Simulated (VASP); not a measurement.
# CeFe5 (F-43m) in VASP: single point with PBE

Aim: the single point of CeFe5 with PBE.

All numbers are computed with VASP 6.6.1; they aren't measurements. Logs are shortened: lines on timing, memory, paths and dates and some standing lists are left out, and cuts for length are marked.

### Step 1. The cell of the first run

Symmetry: F-43m, No. 216, cubic system. The conventional cell has a = 6.736 Å, b = 6.736 Å, c = 6.736 Å, α = 90.00°, β = 90.00°, γ = 90.00°. Within 3.7 Å of Ce (site symmetry -43m) lie 16 Fe at 2.79 to 2.92 Å. Fe (site symmetry 3m) has 9 Fe at 2.38 to 2.79 Å and 3 Ce at 2.79 Å within 3.1 Å. Within 3.7 Å of Fe (site symmetry -43m) lie 12 Fe at 2.79 Å and 4 Ce at 2.92 Å.

### Step 2. Single point, PBE, collinear spin, ferrimagnetic start

POSCAR

```
CeFe5
1.0
    0.0000000000      3.3680052000      3.3680052000
    3.3680052000      0.0000000000      3.3680052000
    3.3680052000      3.3680052000      0.0000000000
Ce Fe
1 5
Direct
    0.0000000000      0.0000000000      0.0000000000
    0.6250000000      0.6250000000      0.6250000000
    0.1250000000      0.6250000000      0.6250000000
    0.6250000000      0.6250000000      0.1250000000
    0.6250000000      0.1250000000      0.6250000000
    0.2500000000      0.2500000000      0.2500000000
```

INCAR.step1

```
SYSTEM = CeFe5
PREC = Accurate
ENCUT = 520
EDIFF = 1E-6
ISMEAR = 0
SIGMA = 0.0949
LREAL = .FALSE.
LASPH = .TRUE.
NELM = 150
ALGO = Normal
ISIF = 2
LWAVE = .FALSE.
LCHARG = .TRUE.
ISPIN = 2
MAGMOM = -0.28 2.05 2.05 2.05 2.05 3.03
LMAXMIX = 6
GGA = PE
NBANDS = 39
```

KPOINTS.step1

```
Automatic mesh
0
G
  6 6 6
  0 0 0
```

INCAR.step2

```
SYSTEM = CeFe5
PREC = Accurate
ENCUT = 520
EDIFF = 1E-6
ISMEAR = -5
SIGMA = 0.0949
LREAL = .FALSE.
LASPH = .TRUE.
NELM = 150
ALGO = Normal
ISIF = 2
LWAVE = .FALSE.
LCHARG = .FALSE.
ISPIN = 2
MAGMOM = -0.28 2.05 2.05 2.05 2.05 3.03
LORBIT = 11
LMAXMIX = 6
GGA = PE
NEDOS = 1001
ICHARG = 11
```

KPOINTS.step2

```
Automatic mesh
0
G
  9 9 9
  0 0 0
```

Potentials or basis: VASP PAW PBE potentials, release 64 (Ce, Fe).

Launch:

```bash
$ cat potpaw_PBE.64/Ce/POTCAR potpaw_PBE.64/Fe/POTCAR > POTCAR
$ cp INCAR.step1 INCAR
$ cp KPOINTS.step1 KPOINTS
$ mpirun -np 1 vasp_std > vasp.out
$ cp INCAR.step2 INCAR
$ cp KPOINTS.step2 KPOINTS
$ mpirun -np 1 vasp_std > vasp.out
```

OUTCAR:

```text
SYSTEM = CeFe5
   PREC = Accurate
   ENCUT = 520
   EDIFF = 1E-6
   ISMEAR = -5
   LREAL = .FALSE.
   LASPH = .TRUE.
   NELM = 150
   ISIF = 2
   ISPIN = 2
   LORBIT = 11
   GGA = PE
   ICHARG = 11

 ion  position               nearest neighbor table
   1  0.000  0.000  0.000-   2 2.79   4 2.79   5 2.79   2 2.79   3 2.79   4 2.79   3 2.79   5 2.79
                             2 2.79   3 2.79   4 2.79   5 2.79   6 2.92   6 2.92   6 2.92   6 2.92
   2  0.625  0.625  0.625-   3 2.38   4 2.38   5 2.38   4 2.38   5 2.38   3 2.38   1 2.79   6 2.79
                             1 2.79   6 2.79   1 2.79   6 2.79
   3  0.125  0.625  0.625-   2 2.38   4 2.38   5 2.38   2 2.38   4 2.38   5 2.38   6 2.79   1 2.79
                             6 2.79   1 2.79   6 2.79   1 2.79
   4  0.625  0.625  0.125-   2 2.38   2 2.38   3 2.38   5 2.38   5 2.38   3 2.38   1 2.79   6 2.79
                             1 2.79   6 2.79   6 2.79   1 2.79
   5  0.625  0.125  0.625-   2 2.38   4 2.38   2 2.38   3 2.38   4 2.38   3 2.38   1 2.79   6 2.79
                             1 2.79   6 2.79   6 2.79   1 2.79
   6  0.250  0.250  0.250-   3 2.79   5 2.79   2 2.79   3 2.79   4 2.79   2 2.79   4 2.79   5 2.79
                             3 2.79   4 2.79   5 2.79   2 2.79   1 2.92   1 2.92   1 2.92   1 2.92

  LATTYP: Found a face centered cubic cell.
 ALAT       =     6.7360104000

  Lattice vectors:

 A1 = (   0.0000000000,   3.3680052000,   3.3680052000)
 A2 = (   3.3680052000,   0.0000000000,   3.3680052000)
 A3 = (   3.3680052000,   3.3680052000,   0.0000000000)

Analysis of symmetry for initial positions (statically):
=====================================================================
 Subroutine PRICEL returns:
 Original cell was already a primitive cell.

 Routine SETGRP: Setting up the symmetry group for a
 face centered cubic supercell.

 Subroutine GETGRP returns: Found 24 space group operations
 (whereof 24 operations were pure point group operations)
 out of a pool of 48 trial point group operations.

The static configuration has the point symmetry T_d .

Analysis of symmetry for dynamics (positions and initial velocities):
=====================================================================
 Subroutine PRICEL returns:
 Original cell was already a primitive cell.

 Routine SETGRP: Setting up the symmetry group for a
 face centered cubic supercell.

 Subroutine GETGRP returns: Found 24 space group operations
 (whereof 24 operations were pure point group operations)
 out of a pool of 48 trial point group operations.

The dynamic configuration has the point symmetry T_d .

Analysis of structural, dynamic, and magnetic symmetry:
=====================================================================
 Subroutine PRICEL returns:
 Original cell was already a primitive cell.

 Routine SETGRP: Setting up the symmetry group for a
 face centered cubic supercell.

 Subroutine GETGRP returns: Found 24 space group operations
 (whereof 24 operations were pure point group operations)
 out of a pool of 48 trial point group operations.

The overall configuration has the point symmetry T_d .

 Subroutine INISYM returns: Found 24 space group operations
 (whereof 24 operations are pure point group operations),
 and found     1 'primitive' translations

----------------------------------------------------------------------------------------

                                     Primitive cell

  volume of cell :      76.4097

  direct lattice vectors                    reciprocal lattice vectors
     0.000000000  3.368005200  3.368005200    -0.148455828  0.148455828  0.148455828
     3.368005200  0.000000000  3.368005200     0.148455828 -0.148455828  0.148455828
     3.368005200  3.368005200  0.000000000     0.148455828  0.148455828 -0.148455828

  length of vectors
     4.763078632  4.763078632  4.763078632     0.257133036  0.257133036  0.257133036

  position of ions in fractional coordinates (direct lattice)
     0.000000000  0.000000000  0.000000000
     0.625000000  0.625000000  0.625000000
     0.125000000  0.625000000  0.625000000
     0.625000000  0.625000000  0.125000000
     0.625000000  0.125000000  0.625000000
     0.250000000  0.250000000  0.250000000

  ion indices of the primitive-cell ions
   primitive index   ion index
                 1           1
                 2           2
[... 57 lines left out ...]
 -0.333333  0.333333  0.000000     12.000000
  0.444444  0.444444  0.000000      6.000000
 [... further k-points ...]
   k-points           NKPTS =     35   k-points in BZ     NKDIM =     35   number of bands    NBANDS=     36
   number of dos      NEDOS =   1001   number of ions     NIONS =      6
   total plane-waves  NPLWV =  46656
   dimension x,y,z NGX =    36 NGY =   36 NGZ =   36
   dimension x,y,z NGXF=    72 NGYF=   72 NGZF=   72
   ions per type =               1   5
   NGX,Y,Z   is equivalent  to a cutoff of  12.57, 12.57, 12.57 a.u.
   NGXF,Y,Z  is equivalent  to a cutoff of  25.13, 25.13, 25.13 a.u.
 SYSTEM =  CeFe5
   PREC   = accura    normal or accurate (medium, high low for compatibility)
   ISTART =      0    job   : 0-new  1-cont  2-samecut
   ICHARG =     11    charge: 1-file 2-atom 10-const
   ISPIN  =      2    spin polarized calculation?
   LNONCOLLINEAR =      F non collinear calculations
   LSORBIT =      F    spin-orbit coupling
   LASPH  =      T    aspherical Exc in radial PAW
   ENCUT  =  520.0 eV  38.22 Ry    6.18 a.u.   8.86  8.86  8.86*2*pi/ulx,y,z
   NELM   =    150;   NELMIN=  2; NELMDL=  0     # of ELM steps
   EDIFF  = 0.1E-05   stopping-criterion for ELM
   LREAL  =      F    real-space projection
   EDIFFG = 0.1E-04   stopping-criterion for IOM
   NSW    =      0    number of steps for IOM
   IBRION =     -1    ionic relax: 0-MD 1-quasi-New 2-CG
   NFREE  =      0    steps in history (QN), initial steepest desc. (CG)
   ISIF   =      2    stress and relaxation
   ISYM   =      2    0-nonsym 1-usesym 2-fastsym
   POTIM  = 0.5000    time-step for ionic-motion
   TEBEG  =    0.0;   TEEND  =   0.0 temperature during run
   PSTRESS=    0.0 pullay stress
   NELECT =      52.0000    total number of electrons
   NUPDOWN=      -1.0000    fix difference up-down
   EMIN   =  10.00;   EMAX   =-10.00  energy-range for DOS
   EFERMI =   0.00;   METHOD = LEGACY
   ISMEAR =    -5;   SIGMA  =   0.09  broadening in eV -4-tet -1-fermi 0-gaus
   EFERMI_NEDOS =   21; number of points for ismear=-14 and -15
   IALGO  =     38    algorithm
   IMIX   =      4    mixing-type and parameters
     AMIX     =   0.40;   BMIX     =  1.00
     AMIX_MAG =   1.60;   BMIX_MAG =  1.00
  volume/ion in A,a.u.               =      12.73        85.94
  Fermi-wavevector in a.u.,A,eV,Ry     =   1.439991  2.721189 28.212699  2.073575
  Thomas-Fermi vector in A             =   2.558785
   LORBIT       =     11    0 simple, 1 ext, 2 COOP (PROOUT), +10 PAW based schemes
   GGA     = PE    functional components
   LHFCALC =     F    Hartree Fock is set to
   AEXX    =    0.0000 exact exchange contribution
   IVDW    =     0    specifies the selected vdW correction
   LEPSILON=     F    determine dielectric tensor
   LRPA    =     F    only Hartree local field effects (RPA)
 spin polarized calculation
 Fermi weights with tetrahedron method with Bloechl corrections
  energy-cutoff  :      520.00
  volume of cell :       76.41
 maximum number of plane-waves:      2085

 number of electron      51.9999964 magnetization       9.8368557

 Free energy of the ion-electron system (eV)
  ---------------------------------------------------
  ext. energy  EPLUGINS =         0.00000000
  ---------------------------------------------------
  free energy    TOTEN  =       -46.15746344 eV

  energy without entropy =      -46.15746344  energy(sigma->0) =      -46.15746344

 E-fermi :   7.7924     XC(G=0): -13.0318

 val. band max:        7.9378609363   @ k =   0.0000   0.0000   0.0000
 cond. band min:       7.7529316853   @ k =   0.3333   0.2222   0.1111
 fundamental gap:     -0.1849292511
 Fermi energy:         7.7924225515

 spin component 1

 k-point     1 :       0.0000    0.0000    0.0000
  band No.  band energies     occupation
      1     -25.8793      1.00000
      2      -8.9682      1.00000
      3      -8.9682      1.00000
      4      -8.9682      1.00000
      5       0.2717      1.00000
      6       2.6347      1.00000
[... 925 lines left out ...]
     35       8.9821      0.00000
     36       9.0111      0.00000

 [... further k-points ...]

 spin component 2

 k-point     1 :       0.0000    0.0000    0.0000
  band No.  band energies     occupation
      1     -26.0225      1.00000
      2      -9.1071      1.00000
      3      -9.1071      1.00000
      4      -9.1071      1.00000
      5       0.5414      1.00000
      6       3.9139      1.00000
[... 925 lines left out ...]
     35       9.3814      0.00000
     36       9.4093      0.00000

 [... further k-points ...]
[... 5 lines left out ...]
  --------------------------------------------------------------------------------------
  -------------------------------------------------------------------------------------
  Total        9.1440899      9.1440899      9.1440899      0.0000000      0.0000000      0.0000000
  in kB      191.7356245    191.7356245    191.7356245      0.0000000      0.0000000      0.0000000
  external PRESSURE =     191.7356245 kB  Pullay stress =       0.0000000 kB

 VOLUME and BASIS-vectors are now :
 -----------------------------------------------------------------------------
  energy-cutoff  :      520.00
  volume of cell :       76.41
      direct lattice vectors                 reciprocal lattice vectors
     0.000000000  3.368005200  3.368005200    -0.148455828  0.148455828  0.148455828
     3.368005200  0.000000000  3.368005200     0.148455828 -0.148455828  0.148455828
     3.368005200  3.368005200  0.000000000     0.148455828  0.148455828 -0.148455828

 POSITION                                       TOTAL-FORCE (eV/Angst)
 -----------------------------------------------------------------------------------
      0.00000      0.00000      0.00000         0.000000      0.000000      0.000000
      4.21001      4.21001      4.21001        -0.232189     -0.232189     -0.232189
      4.21001      2.52600      2.52600        -0.232189      0.232189      0.232189
      2.52600      2.52600      4.21001         0.232189      0.232189     -0.232189
      2.52600      4.21001      2.52600         0.232189     -0.232189      0.232189
      1.68400      1.68400      1.68400         0.000000      0.000000     -0.000000
 -----------------------------------------------------------------------------------
    total drift:                                0.000000      0.000000      0.000000

  FREE ENERGIE OF THE ION-ELECTRON SYSTEM (eV)
  ---------------------------------------------------
  free  energy   TOTEN  =       -46.1574634394 eV

  energy  without entropy=      -46.1574634394  energy(sigma->0) =      -46.15746344

 total charge

# of ion       s       p       d       f       tot
--------------------------------------------------
    1        2.098   5.630   1.419   0.986  10.133
    2        0.563   0.559   6.350   0.000   7.472
    3        0.563   0.559   6.350   0.000   7.472
    4        0.563   0.559   6.350   0.000   7.472
    5        0.563   0.559   6.350   0.000   7.472
    6        0.446   0.396   6.135   0.000   6.977
--------------------------------------------------
tot          4.795   8.261  32.957   0.986  46.998

 magnetization (x)

# of ion       s       p       d       f       tot
--------------------------------------------------
    1       -0.021   0.043  -0.129  -0.201  -0.308
    2        0.007  -0.017   1.913   0.000   1.903
    3        0.007  -0.017   1.913   0.000   1.903
    4        0.007  -0.017   1.913   0.000   1.903
    5        0.007  -0.017   1.913   0.000   1.903
    6        0.026  -0.025   2.744   0.000   2.745
--------------------------------------------------
tot          0.031  -0.048  10.268  -0.201  10.049
```

Run time: 9.3 min. Hardware: 1 thread of Intel Xeon Platinum 8488C (Sapphire Rapids), shared host; peak memory 0.33 GiB.

What came out:

```
Net moment                                            : 9.84 μB per cell
Site moments                                          : Ce -0.31; Fe +1.90, +2.75 (each value once) μB
Valence electrons inside the program's atomic spheres : Ce 10.13; Fe 7.47, 6.98 (each value once)
```

Levels at points of the mesh, in eV from the Fermi level:
Spin up:
| k point | band 27 | band 28 | band 29 | band 30 | band 31 | band 32 | band 33 | band 34 | band 35 | band 36 |
| --- | --- | --- | --- | --- | --- | --- | --- | --- | --- | --- |
| (0.00, 0.00, 0.00) | -1.15 | 0.15 | 0.15 | 0.15 | 0.27 | 0.54 | 0.54 | 0.54 | 1.12 | 1.12 |
Spin down:
```
           k point  band 17  band 18  band 19  band 20  band 21  band 22  band 23  band 24  band 25  band 26
(0.00, 0.00, 0.00)    -0.04    -0.04    -0.04     0.31     0.47     0.47     0.47     0.53     0.53     0.53
```

Caveat: the magnetic or orbital state may not be the lowest; spin-orbit coupling is left out, which moves the levels of the heavy elements; semilocal functionals describe open f shells poorly, which spoils levels, moments and volumes. The state reached can hang on the start; a lower one may exist.
